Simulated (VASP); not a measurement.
# Sr3Sc2Fe2As2O5 with r2SCAN: from relaxation to properties, part 4 of 8

Aim: relax Sr3Sc2Fe2As2O5 with r2SCAN, compute its properties on that cell and hold them against experiment. The start is a computed cell from the Materials Project.

VASP 6.6.1; r2SCAN, spin-polarised from a ferromagnetic start; plane waves and PAW (Sr_sv, Sc_sv, Fe, As, O).

Still holding for the runs below: The magnetic state follows from one typed start and may not be the lowest.

So far, moment of the cell, from the last line of the log (μB): step 2 (relaxing cell and atoms (r2SCAN)) 7.11. The relaxed cell has a = 4.087, c = 27.451 Å (conventional setting).

## Step 4: Density, ELF and potential (r2SCAN)

A single point on the relaxed cell gives a clean self-consistent state, with density, ELF and potential written out.

INCAR reads:

```
SYSTEM = Sr3Sc2Fe2As2O5
PREC = Accurate
ENCUT = 520
EDIFF = 1E-06
NELM = 100
ISMEAR = 0
SIGMA = 0.05
LREAL = .FALSE.
ALGO = Normal
METAGGA = R2SCAN
LASPH = .TRUE.
NBANDS = 79
ISPIN = 2
MAGMOM = 0 0 0 0 0 3 3 0 0 0 0 0 0 0
LMAXMIX = 4
LORBIT = 11
LWAVE = .FALSE.
LCHARG = .TRUE.
ISIF = 2
LELF = .TRUE.
LVHAR = .TRUE.
```

POSCAR reads:

```
Sr3Sc2Fe2As2O5
1.0
    0.0000000000     -4.0866801128      0.0000000000
   -4.0866801128      0.0000000000      0.0000000000
    2.0433400564     -2.0433400564    -13.7254649647
Sr Sc Fe As O
3 2 2 2 5
Direct
    0.5000000000      0.5000000000      0.0000000000
    0.6367726140      0.3632273860      0.7264547721
    0.3632273860      0.6367726140      0.2735452279
    0.9277614700      0.0722385300      0.1444770599
    0.0722385300      0.9277614700      0.8555229401
    0.7500000000      0.7500000000      0.5000000000
    0.2500000000      0.2500000000      0.5000000000
    0.8031938149      0.1968061851      0.3936123702
    0.1968061851      0.8031938149      0.6063876298
    0.9182618949      0.5817381051      0.1634762102
    0.4182618949      0.0817381051      0.1634762102
    0.0817381051      0.4182618949      0.8365237898
    0.5817381051      0.9182618949      0.8365237898
    0.0000000000      0.0000000000      0.0000000000
```

KPOINTS reads:

```
Automatic mesh
0
Gamma
7 7 7
0 0 0
```

PAW data sets: Sr_sv, Sc_sv, Fe, As and O (PBE family, release 64).

The run is started by

```sh
$ mpirun -np 8 vasp_std
```

The program printed:

```text
[banner, memory and clock lines left out]
running    8 mpi-ranks, on    1 nodes
 distrk:  each k-point on    8 cores,    1 groups
 distr:  one band on    1 cores,    8 groups

 POSCAR found type information on POSCAR SrScFeAsO
 POSCAR found :  5 types and      14 ions
 [... a notice as in an earlier step ...]

 [... a notice as in an earlier step ...]

 LDA part: xc-table for (None), standard interpolation
|                                                                             |
|           W    W    AA    RRRRR   N    N  II  N    N   GGGG   !!!           |
|           W    W   A  A   R    R  NN   N  II  NN   N  G    G  !!!           |
|           W    W  A    A  R    R  N N  N  II  N N  N  G       !!!           |
|           W WW W  AAAAAA  RRRRR   N  N N  II  N  N N  G  GGG   !            |
|           WW  WW  A    A  R   R   N   NN  II  N   NN  G    G                |
|           W    W  A    A  R    R  N    N  II  N    N   GGGG   !!!           |
|                                                                             |
|     The number of bands has been changed from the values supplied in        |
|     The orbitals not found in the WAVECAR file will be initialized with     |
|     random numbers, which is usually adequate. For correlated               |
|     calculations, however, you should redo the groundstate calculation.     |
|     I found NBANDS = 79. Now, NBANDS = 80.                                  |
|                                                                             |

 POSCAR, INCAR and KPOINTS ok, starting setup
 FFT: planning ... GRIDC
 FFT: planning ... GRID_SOFT
 FFT: planning ... GRID
 WAVECAR not read
 entering main loop
       N       E                     dE             d eps       ncg     rms          rms(c)
DAV:   1     0.139206159156E+04    0.13921E+04   -0.47149E+04 12800   0.141E+03
DAV:   2     0.171712652652E+02   -0.13749E+04   -0.12957E+04 12808   0.455E+02
DAV:   3    -0.213737378830E+03   -0.23091E+03   -0.22087E+03 17848   0.182E+02
DAV:   4    -0.239248651453E+03   -0.25511E+02   -0.24936E+02 22072   0.680E+01
DAV:   5    -0.241188138246E+03   -0.19395E+01   -0.18582E+01 24312   0.152E+01    0.473E+01
DAV:   6    -0.233140274039E+03    0.80479E+01   -0.25749E+02 20400   0.939E+01    0.101E+02
DAV:   7    -0.189054032256E+03    0.44086E+02   -0.11931E+02 19256   0.627E+01    0.201E+01
DAV:   8    -0.191137776267E+03   -0.20837E+01   -0.20573E+01 21480   0.237E+01    0.161E+01
DAV:   9    -0.190523231524E+03    0.61454E+00   -0.23032E+00 19256   0.949E+00    0.810E+00
DAV:  10    -0.190338483548E+03    0.18475E+00   -0.12268E+00 19920   0.826E+00    0.264E+00
DAV:  11    -0.190426535381E+03   -0.88052E-01   -0.36106E-01 18024   0.282E+00    0.129E+00
DAV:  12    -0.190442416818E+03   -0.15881E-01   -0.56090E-02 21480   0.116E+00    0.791E-01
DAV:  13    -0.190447258420E+03   -0.48416E-02   -0.61754E-03 20752   0.380E-01    0.635E-01
DAV:  14    -0.190447600919E+03   -0.34250E-03   -0.27063E-03 19984   0.501E-01    0.317E-01
DAV:  15    -0.190448841048E+03   -0.12401E-02   -0.14022E-03 21912   0.261E-01    0.223E-01
DAV:  16    -0.190449273289E+03   -0.43224E-03   -0.76768E-04 20984   0.234E-01    0.132E-01
DAV:  17    -0.190449477785E+03   -0.20450E-03   -0.56899E-04 19888   0.117E-01    0.781E-02
DAV:  18    -0.190449479306E+03   -0.15209E-05   -0.14021E-04 22200   0.986E-02    0.268E-02
DAV:  19    -0.190449484594E+03   -0.52881E-05   -0.44062E-05 18552   0.240E-02    0.194E-02
DAV:  20    -0.190449482971E+03    0.16223E-05   -0.49797E-06 17256   0.150E-02    0.116E-02
DAV:  21    -0.190449482329E+03    0.64281E-06   -0.14474E-06 12216   0.754E-03
   1 F= -.19044948E+03 E0= -.19044689E+03  d E =-.518761E-02  mag=     7.1071
```

Elapsed: 8.8 min, on 8 MPI ranks of Intel Xeon 6975P-C (Granite Rapids), shared host; peak memory 3.1 GiB; 70 min of CPU time.

OUTCAR, selected parts (step 4):

```text
The static configuration has the point symmetry D_4h.

 Found     40 irreducible k-points:

   k-points           NKPTS =     40   k-points in BZ     NKDIM =     40   number of bands    NBANDS=     80

   NELECT =     108.0000    total number of electrons

 E-fermi :   4.2336

 spin component 1
 k-point     1 :       0.0000    0.0000    0.0000
  band No.  band energies     occupation
    ...
     52       1.9154      1.00000
     53       1.9154      1.00000
     54       2.5601      1.00000
     55       2.5601      1.00000
     56       3.8951      1.00000
     57       5.0081      0.00000
     58       5.0081      0.00000
     59       6.8673      0.00000
     60       6.9107      0.00000
     61       6.9768      0.00000
    ...

 k-point     2 :       0.1429    0.0000   -0.0000
  band No.  band energies     occupation
    ...
     52       1.7463      1.00000
     53       1.7833      1.00000
     54       1.8419      1.00000
     55       2.8977      1.00000
     56       3.8997      1.00000
     57       4.2667      0.17463
     58       4.9400      0.00000
     59       7.0406      0.00000
     60       7.0807      0.00000
     61       7.2295      0.00000
    ...

 k-point     3 :       0.2857    0.0000    0.0000
  band No.  band energies     occupation
    ...
     53       1.3960      1.00000
     54       1.4237      1.00000
     55       3.4629      1.00000
     56       3.5551      1.00000
     57       3.8079      1.00000
     58       4.7438      0.00000
     59       7.1835      0.00000
     60       7.3105      0.00000
     61       7.6154      0.00000
     62       7.6632      0.00000
    ...

 k-point     4 :       0.4286    0.0000   -0.0000
  band No.  band energies     occupation
    ...
     53       1.1151      1.00000
     54       1.2956      1.00000
     55       3.3836      1.00000
     56       3.5625      1.00000
     57       3.9994      1.00000
     58       4.4305      0.00000
     59       7.3426      0.00000
     60       7.5980      0.00000
     61       7.6627      0.00000
     62       7.7354      0.00000
    ...

  Total        0.0305247      0.0305247      0.0419698      0.0000000      0.0000000      0.0000000
  in kB        0.2133506      0.2133506      0.2933450      0.0000000      0.0000000      0.0000000
  external PRESSURE =       0.2400154 kB  Pullay stress =       0.0000000 kB

 POSITION                                       TOTAL-FORCE (eV/Angst)
 -----------------------------------------------------------------------------------
     -2.04334     -2.04334      0.00000         0.000000     -0.000000     -0.000000
      0.00000     -4.08668     -9.97093         0.000000     -0.000000     -0.001897
     -2.04334     -2.04334     -3.75454         0.000000     -0.000000      0.001897
     -0.00000     -4.08668     -1.98301         0.000000     -0.000000     -0.003335
     -2.04334     -2.04334    -11.74245        -0.000000      0.000000      0.003335
     -2.04334     -4.08668     -6.86273        -0.000000      0.000000     -0.000000
      0.00000     -2.04334     -6.86273         0.000000     -0.000000     -0.000000
      0.00000     -4.08668     -5.40251        -0.000000      0.000000     -0.005202
     -2.04334     -2.04334     -8.32295         0.000000     -0.000000      0.005202
     -2.04334     -4.08668     -2.24379         0.000000     -0.000000     -0.003851
      0.00000     -2.04334     -2.24379         0.000000     -0.000000     -0.003851
      0.00000     -2.04334    -11.48168        -0.000000      0.000000      0.003851
     -2.04334     -4.08668    -11.48168        -0.000000      0.000000      0.003851
      0.00000      0.00000      0.00000         0.000000     -0.000000     -0.000000
 -----------------------------------------------------------------------------------
    total drift:                               -0.000000      0.000000      0.000000

  FREE ENERGIE OF THE ION-ELECTRON SYSTEM (eV)
  ---------------------------------------------------
  free  energy   TOTEN  =      -190.4494823286 eV

  energy  without entropy=     -190.4442947197  energy(sigma->0) =     -190.44688852

[... 9 parts as in an earlier step ...]

[... 9 further parts left out ...]
```

With spin, VASP writes an ELF for each channel.

Numbers from this step:

```
SCF cycles : 21
bands      : 80
pressure   : 0.02400 GPa
```

Valence electrons inside each PAW sphere by angular momentum. Sphere charges, by row:

| atom | s (e) | p (e) | d (e) | tot (e) |
| --- | --- | --- | --- | --- |
| Sr1 | 1.993 | 5.857 | 0.139 | 7.989 |
| Sr2 | 2.008 | 5.887 | 0.234 | 8.129 |
| Sr3 | 2.008 | 5.887 | 0.234 | 8.129 |
| Sc4 | 2.226 | 6.283 | 1.134 | 9.643 |
| Sc5 | 2.226 | 6.283 | 1.134 | 9.643 |
| Fe6 | 0.375 | 0.433 | 6.058 | 6.865 |
| Fe7 | 0.375 | 0.433 | 6.058 | 6.865 |
| As8 | 1.198 | 1.648 | 0.036 | 2.882 |
| As9 | 1.198 | 1.648 | 0.036 | 2.882 |
| O10 | 1.563 | 3.507 | 0 | 5.07 |
| O11 | 1.563 | 3.507 | 0 | 5.07 |
| O12 | 1.563 | 3.507 | 0 | 5.07 |
| O13 | 1.563 | 3.507 | 0 | 5.07 |
| O14 | 1.564 | 3.506 | 0 | 5.07 |

Spin density in the ac plane of the conventional cell at fractional y = 0.000, with atoms of Sr and Sc and Fe and As and O within 0.2 Å of it.

Values in e/Å³, 24 rows by 14 columns, each cell a mean:
```
0.0 0.0 0.0 0.0 0.0 0.0 0.0 0.0 0.0 0.0 0.0 0.0 0.0 0.0
0.0 0.0 0.0 0.0 0.0 0.0 0.0 0.0 0.0 0.0 0.0 0.0 0.0 0.0
0.0 0.0 0.0 0.0 0.0 0.0 0.0 0.0 0.0 0.0 0.0 0.0 0.0 0.0
0.0 0.0 0.0 0.0 0.0 0.0 0.0 0.0 0.0 0.0 0.0 0.0 0.0 0.0
0.0 0.0 0.0 0.0 0.0 0.0 0.0 0.0 0.0 0.0 0.0 0.0 0.0 0.0
0.0 0.0 0.0 0.0 0.2 0.8 1.9 2.2 1.4 0.5 0.1 0.0 0.0 0.0
0.0 0.0 0.0 0.0 0.1 0.6 1.3 1.5 0.9 0.3 0.1 0.0 0.0 0.0
0.0 0.0 0.0 0.0 0.0 0.0 0.0 0.0 0.0 0.0 0.0 0.0 0.0 0.0
0.0 0.0 0.0 0.0 0.0 0.0 0.0 0.0 0.0 0.0 0.0 0.0 0.0 0.0
0.0 0.0 0.0 0.0 0.0 0.0 0.0 0.0 0.0 0.0 0.0 0.0 0.0 0.0
0.0 0.0 0.0 0.0 0.0 0.0 0.0 0.0 0.0 0.0 0.0 0.0 0.0 0.0
0.0 0.0 0.0 0.0 0.0 0.0 0.0 0.0 0.0 0.0 0.0 0.0 0.0 0.0
0.0 0.0 0.0 0.0 0.0 0.0 0.0 0.0 0.0 0.0 0.0 0.0 0.0 0.0
0.0 0.0 0.0 0.0 0.0 0.0 0.0 0.0 0.0 0.0 0.0 0.0 0.0 0.0
0.0 0.0 0.0 0.0 0.0 0.0 0.0 0.0 0.0 0.0 0.0 0.0 0.0 0.0
0.0 0.0 0.0 0.0 0.0 0.0 0.0 0.0 0.0 0.0 0.0 0.0 0.0 0.0
0.0 0.0 0.0 0.0 0.0 0.0 0.0 0.0 0.0 0.0 0.0 0.0 0.0 0.0
0.0 0.0 0.0 0.0 0.2 0.8 1.9 2.2 1.4 0.5 0.1 0.0 0.0 0.0
0.0 0.0 0.0 0.0 0.1 0.5 1.3 1.5 0.9 0.3 0.1 0.0 0.0 0.0
0.0 0.0 0.0 0.0 0.0 0.0 0.0 0.0 0.0 0.0 0.0 0.0 0.0 0.0
0.0 0.0 0.0 0.0 0.0 0.0 0.0 0.0 0.0 0.0 0.0 0.0 0.0 0.0
0.0 0.0 0.0 0.0 0.0 0.0 0.0 0.0 0.0 0.0 0.0 0.0 0.0 0.0
0.0 0.0 0.0 0.0 0.0 0.0 0.0 0.0 0.0 0.0 0.0 0.0 0.0 0.0
0.0 0.0 0.0 0.0 0.0 0.0 0.0 0.0 0.0 0.0 0.0 0.0 0.0 0.0
```
Columns run along a (4.1 Å), rows up along c (27.5 Å), edges of the conventional cell, whose origin can differ from the input's. Atoms in or near the plane, at fractional coordinates: Sr at (0.00, 0.50), Sr at (0.00, 0.64), Sr at (0.00, 0.36), Sc at (0.00, 0.93), Sc at (0.00, 0.07), Fe at (0.50, 0.75), Fe at (0.50, 0.25), As at (0.00, 0.80), As at (0.00, 0.20), O at (0.50, 0.92), O at (0.50, 0.42), O at (0.50, 0.08), O at (0.50, 0.58), O at (0.00, 0.00).

ELF of up spins in the ac plane of the conventional cell at fractional y = 0.000, with atoms of Sr and Sc and Fe and As and O within 0.2 Å of it. It is the smooth field of the valence electrons, not physical close to the nuclei.

Ten even steps from '_' (0.04) to '@' (0.81), each cell a mean:
```
******==............::++****
@@%%**::==%%%%%%@@##::--##@@
==--....++##%%##%%**--..::==
@@@@##++--..______::==**%%@@
**%%@@@@##==::::--**%%@@@@##
####**==::..______..--++####
__......::..____....::......
----::____..........__..::--
##@@@@##..____..____==@@@@%%
**++----++##%%%%%%**----==**
______--**%%%%%%%%##++..____
%%@@%%++..__________--##@@%%
%%%%##==..__......__::**%%%%
______==##@@%%%%@@%%**::____
##**++--==**######++--==**##
%%@@@@**..__________==%%@@%%
::....__............____..::
........::..______..::......
##%%##++--..____..::==**%%%%
##%%@@@@%%==::..--**@@@@@@%%
%%##**==::..........--++####
**++::..**%%%%%%%%%%--..--++
%%##++..==##%%%%%%**::--**%%
**####++::________..--**####
```
Columns run along a (4.1 Å), rows up along c (27.5 Å), edges of the conventional cell, whose origin can differ from the input's. Atoms in or near the plane, at fractional coordinates: Sr at (0.00, 0.50), Sr at (0.00, 0.64), Sr at (0.00, 0.36), Sc at (0.00, 0.93), Sc at (0.00, 0.07), Fe at (0.50, 0.75), Fe at (0.50, 0.25), As at (0.00, 0.80), As at (0.00, 0.20), O at (0.50, 0.92), O at (0.50, 0.42), O at (0.50, 0.08), O at (0.50, 0.58), O at (0.00, 0.00).

Electrostatic potential energy in the ac plane of the conventional cell at fractional y = 0.000, with atoms of Sr and Sc and Fe and As and O within 0.2 Å of it. With pseudopotentials it is smooth inside the atoms' cores, unlike the true potential.

Ten even steps from '_' (-39 eV) to '@' (3 eV), each cell a mean:
```
--++%%@@@@@@@@@@@@@@@@@@##==
::--==##%%**--::==%%%%**==::
****##%%@@%%++++**@@@@%%##**
%%%%@@@@@@@@@@@@@@@@@@@@@@%%
::__..##@@@@@@@@@@@@%%==__..
++++##%%##++==--==**##%%**++
@@@@@@@@##**++==++##%%@@@@@@
%%%%%%@@@@@@@@@@@@@@@@@@%%%%
--==++**%%@@@@@@@@@@##**==--
**####%%@@##==--++%%@@%%##**
%%@@@@@@@@##++==**@@@@@@@@%%
--==++##%%@@@@@@@@@@##**++==
==++**##%%@@@@@@@@@@%%##++==
@@@@@@@@@@**--::==%%@@@@@@@@
++**##%%@@%%++++**%%%%##****
--==++##%%@@@@@@@@@@##**++--
%%%%@@@@@@@@@@@@@@@@@@@@@@%%
@@@@@@@@##++==--==**%%@@@@@@
====**%%##**++==++**%%##++==
--..::##@@@@@@@@@@@@%%++..::
@@@@@@@@@@@@@@@@@@@@@@@@@@@@
++++##%%@@##==--++%%@@##**++
::--++##%%##++==++%%%%**==--
::==%%@@@@@@@@@@@@@@@@@@**--
```
Columns run along a (4.1 Å; values clipped at the 3rd and 97th percentile), rows up along c (27.5 Å), edges of the conventional cell, whose origin can differ from the input's. Atoms in or near the plane, at fractional coordinates: Sr at (0.00, 0.50), Sr at (0.00, 0.64), Sr at (0.00, 0.36), Sc at (0.00, 0.93), Sc at (0.00, 0.07), Fe at (0.50, 0.75), Fe at (0.50, 0.25), As at (0.00, 0.80), As at (0.00, 0.20), O at (0.50, 0.92), O at (0.50, 0.42), O at (0.50, 0.08), O at (0.50, 0.58), O at (0.00, 0.00).

In this run the pressure is 0.02 GPa, small enough to go on.

(Continued in part 5 of 8.)

[Lines on the potential files, build, host, timing and source positions are cut from VASP's logs without a mark.]

[Logs are printed without paths, hosts, clocks, repeated set-up lines and the standing remarks that a program may print on its own settings, such as how far it seeks lower states.]

[Hosts, paths, dates, database ids (printed as entryN), source tags and the programs' standing remarks are cut or masked in the printed files.]

[A measured line is paired with the nearest computed mode of its activity, which favours agreement.]

[In band tables of VASP the shares of atoms and orbitals are scaled to a sum of 1 inside the atoms' spheres.]
